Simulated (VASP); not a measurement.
# LaBi (Pm-3m) in VASP: single point with r2SCAN

Aim: the single point of LaBi with r2SCAN.

Everything below comes from runs of VASP 6.6.1. Logs are shortened: lines on timing, memory, paths and dates and some standing lists are left out, and cuts for length are marked.

## (1) The cell of the first run

Symmetry: Pm-3m, No. 221, cubic system. Conventional cell: a = 4.049 Å, b = 4.049 Å, c = 4.049 Å, α = 90.00°, β = 90.00°, γ = 90.00°. La (site symmetry m-3m) has 8 Bi at 3.51 Å and 6 La at 4.05 Å within 4.6 Å. Within 4.6 Å of Bi (site symmetry m-3m) lie 8 La at 3.51 Å and 6 Bi at 4.05 Å.

## (2) Single point, r2SCAN

Input file POSCAR:

```
LaBi
1.0
    4.0486208537      0.0000000000      0.0000000000
    0.0000000000      4.0486208537      0.0000000000
    0.0000000000      0.0000000000      4.0486208537
La Bi
1 1
Direct
    0.0000000000      0.0000000000      0.0000000000
    0.5000000000      0.5000000000      0.5000000000
```

Input file INCAR.step1:

```
SYSTEM = LaBi
PREC = Accurate
ENCUT = 520
ISMEAR = -1
SIGMA = 0.02
LREAL = .False.
LASPH = .True.
NELM = 80
NBANDS = 20
GGA = PE
ALGO = Normal
EDIFF = 1E-4
LWAVE = .True.
LCHARG = .False.
```

Input file INCAR.step2:

```
SYSTEM = LaBi
PREC = Accurate
ENCUT = 520
EDIFF = 1E-6
ISMEAR = -1
SIGMA = 0.02
LREAL = .False.
LASPH = .True.
NELM = 80
ALGO = Normal
ISIF = 2
LWAVE = .False.
LCHARG = .False.
METAGGA = R2SCAN
LMIXTAU = .True.
NBANDS = 20
ISTART = 1
```

Input file KPOINTS:

```
regular mesh
0
Gamma
  4 4 4
  0 0 0
```

Potentials or basis: VASP PAW PBE potentials, release 64 (La, Bi_d).

Started as:

```
$ cat potpaw_PBE.64/La/POTCAR potpaw_PBE.64/Bi_d/POTCAR > POTCAR
$ cp INCAR.step1 INCAR
$ mpirun -np 1 vasp_std > vasp.out
$ cp INCAR.step2 INCAR
$ mpirun -np 1 vasp_std > vasp.out
```

OUTCAR:

```text
SYSTEM = LaBi
   PREC = Accurate
   ENCUT = 520
   EDIFF = 1E-6
   ISMEAR = -1
   LREAL = .False.
   LASPH = .True.
   NELM = 80
   ISIF = 2
   METAGGA = R2SCAN
   ISTART = 1

 ion  position               nearest neighbor table
   1  0.000  0.000  0.000-   2 3.51   2 3.51   2 3.51   2 3.51   2 3.51   2 3.51   2 3.51   2 3.51

   2  0.500  0.500  0.500-   1 3.51   1 3.51   1 3.51   1 3.51   1 3.51   1 3.51   1 3.51   1 3.51

  LATTYP: Found a simple cubic cell.
 ALAT       =     4.0486208537

  Lattice vectors:

 A1 = (   4.0486208537,   0.0000000000,   0.0000000000)
 A2 = (   0.0000000000,   4.0486208537,   0.0000000000)
 A3 = (   0.0000000000,   0.0000000000,   4.0486208537)

Analysis of symmetry for initial positions (statically):
=====================================================================
 Subroutine PRICEL returns:
 Original cell was already a primitive cell.

 Routine SETGRP: Setting up the symmetry group for a
 simple cubic supercell.

 Subroutine GETGRP returns: Found 48 space group operations
 (whereof 48 operations were pure point group operations)
 out of a pool of 48 trial point group operations.

The static configuration has the point symmetry O_h .

Analysis of symmetry for dynamics (positions and initial velocities):
=====================================================================
 Subroutine PRICEL returns:
 Original cell was already a primitive cell.

 Routine SETGRP: Setting up the symmetry group for a
 simple cubic supercell.

 Subroutine GETGRP returns: Found 48 space group operations
 (whereof 48 operations were pure point group operations)
 out of a pool of 48 trial point group operations.

The dynamic configuration has the point symmetry O_h .

 Subroutine INISYM returns: Found 48 space group operations
 (whereof 48 operations are pure point group operations),
 and found     1 'primitive' translations

----------------------------------------------------------------------------------------

                                     Primitive cell

  volume of cell :      66.3623

  direct lattice vectors                    reciprocal lattice vectors
     4.048620854  0.000000000  0.000000000     0.246997690  0.000000000  0.000000000
     0.000000000  4.048620854  0.000000000     0.000000000  0.246997690  0.000000000
     0.000000000  0.000000000  4.048620854     0.000000000  0.000000000  0.246997690

  length of vectors
     4.048620854  4.048620854  4.048620854     0.246997690  0.246997690  0.246997690

  position of ions in fractional coordinates (direct lattice)
     0.000000000  0.000000000  0.000000000
     0.500000000  0.500000000  0.500000000

  ion indices of the primitive-cell ions
   primitive index   ion index
                 1           1
                 2           2

----------------------------------------------------------------------------------------

 KPOINTS: regular mesh

Automatic generation of k-mesh.
 Grid dimensions read from file:
 generate k-points for:    4    4    4

 Generating k-lattice:

  Cartesian coordinates                     Fractional coordinates (reciprocal lattice)
     0.061749423  0.000000000  0.000000000     0.250000000  0.000000000  0.000000000
     0.000000000  0.061749423  0.000000000     0.000000000  0.250000000  0.000000000
     0.000000000  0.000000000  0.061749423     0.000000000  0.000000000  0.250000000

  Length of vectors
     0.061749423  0.061749423  0.061749423

  Shift w.r.t. Gamma in fractional coordinates (k-lattice)
     0.000000000  0.000000000  0.000000000

 Subroutine IBZKPT returns following result:
 ===========================================

 Found     10 irreducible k-points:

 Following reciprocal coordinates:
            Coordinates               Weight
  0.000000  0.000000  0.000000      1.000000
  0.250000  0.000000  0.000000      6.000000
  0.500000  0.000000  0.000000      3.000000
  0.250000  0.250000  0.000000     12.000000
  0.500000  0.250000  0.000000     12.000000
  0.500000  0.500000  0.000000      3.000000
  0.250000  0.250000  0.250000      8.000000
  0.500000  0.250000  0.250000     12.000000
  0.500000  0.500000  0.250000      6.000000
  0.500000  0.500000  0.500000      1.000000
   k-points           NKPTS =     10   k-points in BZ     NKDIM =     10   number of bands    NBANDS=     20
   number of dos      NEDOS =    301   number of ions     NIONS =      2
   total plane-waves  NPLWV =  27000
   dimension x,y,z NGX =    30 NGY =   30 NGZ =   30
   dimension x,y,z NGXF=    60 NGYF=   60 NGZF=   60
   ions per type =               1   1
   NGX,Y,Z   is equivalent  to a cutoff of  12.32, 12.32, 12.32 a.u.
   NGXF,Y,Z  is equivalent  to a cutoff of  24.64, 24.64, 24.64 a.u.
 SYSTEM =  LaBi
   PREC   = accura    normal or accurate (medium, high low for compatibility)
   ISTART =      1    job   : 0-new  1-cont  2-samecut
   ICHARG =      0    charge: 1-file 2-atom 10-const
   ISPIN  =      1    spin polarized calculation?
   LNONCOLLINEAR =      F non collinear calculations
   LSORBIT =      F    spin-orbit coupling
   LASPH  =      T    aspherical Exc in radial PAW
   ENCUT  =  520.0 eV  38.22 Ry    6.18 a.u.   7.53  7.53  7.53*2*pi/ulx,y,z
   NELM   =     80;   NELMIN=  2; NELMDL=  0     # of ELM steps
   EDIFF  = 0.1E-05   stopping-criterion for ELM
   LREAL  =      F    real-space projection
   EDIFFG = 0.1E-04   stopping-criterion for IOM
   NSW    =      0    number of steps for IOM
   IBRION =     -1    ionic relax: 0-MD 1-quasi-New 2-CG
   NFREE  =      0    steps in history (QN), initial steepest desc. (CG)
   ISIF   =      2    stress and relaxation
   ISYM   =      2    0-nonsym 1-usesym 2-fastsym
   POTIM  = 0.5000    time-step for ionic-motion
   TEBEG  =    0.0;   TEEND  =   0.0 temperature during run
   PSTRESS=    0.0 pullay stress
   NELECT =      26.0000    total number of electrons
   NUPDOWN=      -1.0000    fix difference up-down
   EMIN   =  10.00;   EMAX   =-10.00  energy-range for DOS
   EFERMI =   0.00;   METHOD = LEGACY
   ISMEAR =    -1;   SIGMA  =   0.02  broadening in eV -4-tet -1-fermi 0-gaus
   EFERMI_NEDOS =   21; number of points for ismear=-14 and -15
   IALGO  =     38    algorithm
   IMIX   =      4    mixing-type and parameters
     AMIX     =   0.40;   BMIX     =  1.00
     AMIX_MAG =   1.60;   BMIX_MAG =  1.00
  volume/ion in A,a.u.               =      33.18       223.92
  Fermi-wavevector in a.u.,A,eV,Ry     =   1.197914  2.263729 19.524320  1.434997
  Thomas-Fermi vector in A             =   2.333816
   LORBIT       =      0    0 simple, 1 ext, 2 COOP (PROOUT), +10 PAW based schemes
   METAGGA = R2SCAN    functional components
   LHFCALC =     F    Hartree Fock is set to
   AEXX    =    0.0000 exact exchange contribution
   IVDW    =     0    specifies the selected vdW correction
   LEPSILON=     F    determine dielectric tensor
   LRPA    =     F    only Hartree local field effects (RPA)
 non-spin polarized calculation
  energy-cutoff  :      520.00
  volume of cell :       66.36
 maximum number of plane-waves:      1803
   NGX = 15   NGY = 15   NGZ = 15

 number of electron      26.0000002 magnetization

 Free energy of the ion-electron system (eV)
  ---------------------------------------------------
  ext. energy  EPLUGINS =         0.00000000
  ---------------------------------------------------
  free energy    TOTEN  =       -90.24498740 eV

  energy without entropy =      -90.24117246  energy(sigma->0) =      -90.24307993

 E-fermi :   7.9822     XC(G=0): -10.5946

 val. band max:        7.9582655471   @ k =   0.2500   0.0000   0.0000
 cond. band min:       8.1177730960   @ k =   0.5000   0.5000   0.0000
 fundamental gap:      0.1595075489
 Fermi energy:         7.9821730939

 k-point     1 :       0.0000    0.0000    0.0000
  band No.  band energies     occupation
      1     -26.2911      2.00000
      2     -14.3137      2.00000
      3     -14.3137      2.00000
      4     -14.3024      2.00000
      5     -14.3024      2.00000
      6     -14.3024      2.00000
[... 12 lines left out ...]
     19      10.1772      0.00000
     20      10.7882      0.00000

 k-point     2 :       0.2500    0.0000    0.0000
  band No.  band energies     occupation
      1     -26.2768      2.00000
      2     -14.3127      2.00000
      3     -14.3127      2.00000
      4     -14.3127      2.00000
      5     -14.3017      2.00000
      6     -14.2941      2.00000
[... 12 lines left out ...]
     19      10.1508      0.00000
     20      10.3510      0.00000

 k-point     3 :       0.5000    0.0000    0.0000
  band No.  band energies     occupation
      1     -26.2624      2.00000
      2     -14.3229      2.00000
      3     -14.3229      2.00000
      4     -14.3118      2.00000
      5     -14.3010      2.00000
      6     -14.2746      2.00000
[... 12 lines left out ...]
     19      10.1264      0.00000
     20      10.2895      0.00000

 k-point     4 :       0.2500    0.2500    0.0000
  band No.  band energies     occupation
      1     -26.2632      2.00000
      2     -14.3179      2.00000
      3     -14.3120      2.00000
      4     -14.3082      2.00000
      5     -14.3024      2.00000
      6     -14.2828      2.00000
[... 12 lines left out ...]
     19      10.1248      0.00000
     20      10.2604      0.00000

 k-point     5 :       0.5000    0.2500    0.0000
  band No.  band energies     occupation
      1     -26.2496      2.00000
      2     -14.3226      2.00000
      3     -14.3185      2.00000
      4     -14.3075      2.00000
      5     -14.2990      2.00000
      6     -14.2648      2.00000
[... 12 lines left out ...]
     19      10.1055      0.00000
     20      10.2621      0.00000

 k-point     6 :       0.5000    0.5000    0.0000
  band No.  band energies     occupation
      1     -26.2367      2.00000
      2     -14.3221      2.00000
      3     -14.3140      2.00000
      4     -14.3140      2.00000
      5     -14.2915      2.00000
      6     -14.2499      2.00000
[... 12 lines left out ...]
     19      10.2507      0.00000
     20      10.2510      0.00000

 k-point     7 :       0.2500    0.2500    0.2500
  band No.  band energies     occupation
      1     -26.2500      2.00000
      2     -14.3209      2.00000
      3     -14.3209      2.00000
      4     -14.3125      2.00000
      5     -14.2817      2.00000
      6     -14.2817      2.00000
[... 12 lines left out ...]
     19      10.1533      0.00000
     20      10.2899      0.00000

 k-point     8 :       0.5000    0.2500    0.2500
  band No.  band energies     occupation
      1     -26.2366      2.00000
      2     -14.3334      2.00000
      3     -14.3186      2.00000
      4     -14.3183      2.00000
      5     -14.2808      2.00000
      6     -14.2610      2.00000
[... 12 lines left out ...]
     19      10.2640      0.00000
     20      10.3647      0.00000

 k-point     9 :       0.5000    0.5000    0.2500
  band No.  band energies     occupation
      1     -26.2235      2.00000
      2     -14.3331      2.00000
      3     -14.3294      2.00000
      4     -14.3294      2.00000
      5     -14.2703      2.00000
      6     -14.2495      2.00000
[... 12 lines left out ...]
     19      10.2795      0.00000
     20      10.2850      0.00000

 k-point    10 :       0.5000    0.5000    0.5000
  band No.  band energies     occupation
      1     -26.2102      2.00000
      2     -14.3446      2.00000
      3     -14.3446      2.00000
      4     -14.3446      2.00000
      5     -14.2491      2.00000
      6     -14.2491      2.00000
[... 12 lines left out ...]
     19      10.2614      0.00000
     20      10.2798      0.00000

------------------------ aborting loop because EDIFF is reached ----------------------------------------

  FORCE on cell =-STRESS in cart. coord.  units (eV):
  Direction    XX          YY          ZZ          XY          YZ          ZX
  --------------------------------------------------------------------------------------
  -------------------------------------------------------------------------------------
  Total       -0.1857002     -0.1857002     -0.1857002      0.0000000      0.0000000     -0.0000000
  in kB       -4.4833392     -4.4833392     -4.4833392      0.0000000      0.0000000     -0.0000000
  external PRESSURE =      -4.4833392 kB  Pullay stress =       0.0000000 kB

 VOLUME and BASIS-vectors are now :
 -----------------------------------------------------------------------------
  energy-cutoff  :      520.00
  volume of cell :       66.36
      direct lattice vectors                 reciprocal lattice vectors
     4.048620854  0.000000000  0.000000000     0.246997690  0.000000000  0.000000000
     0.000000000  4.048620854  0.000000000     0.000000000  0.246997690  0.000000000
     0.000000000  0.000000000  4.048620854     0.000000000  0.000000000  0.246997690

 POSITION                                       TOTAL-FORCE (eV/Angst)
 -----------------------------------------------------------------------------------
      0.00000      0.00000      0.00000         0.000000      0.000000      0.000000
      2.02431      2.02431      2.02431         0.000000      0.000000      0.000000
 -----------------------------------------------------------------------------------
    total drift:                               -0.000000      0.000000      0.000000

  FREE ENERGIE OF THE ION-ELECTRON SYSTEM (eV)
  ---------------------------------------------------
  free  energy   TOTEN  =       -90.2449873980 eV

  energy  without entropy=      -90.2411724556  energy(sigma->0) =      -90.24307993
```

Run time: 2.1 min. Hardware: 1 thread of AMD EPYC 7R43 (Zen 3), shared host; peak memory 0.15 GiB.

What came out:

* Free energy: -90.2450 eV
* Pressure: -0.4 GPa
* Band gap on the k mesh: zero (band 13 reaches 8.38 eV, above the bottom of band 14 at 7.96 eV)

Caveat: the k points lie up to 0.39 Å⁻¹ apart; the PAW data sets were made with another functional, which shifts forces and pressure a little; spin-orbit coupling is left out, which moves the levels of the heavy elements.
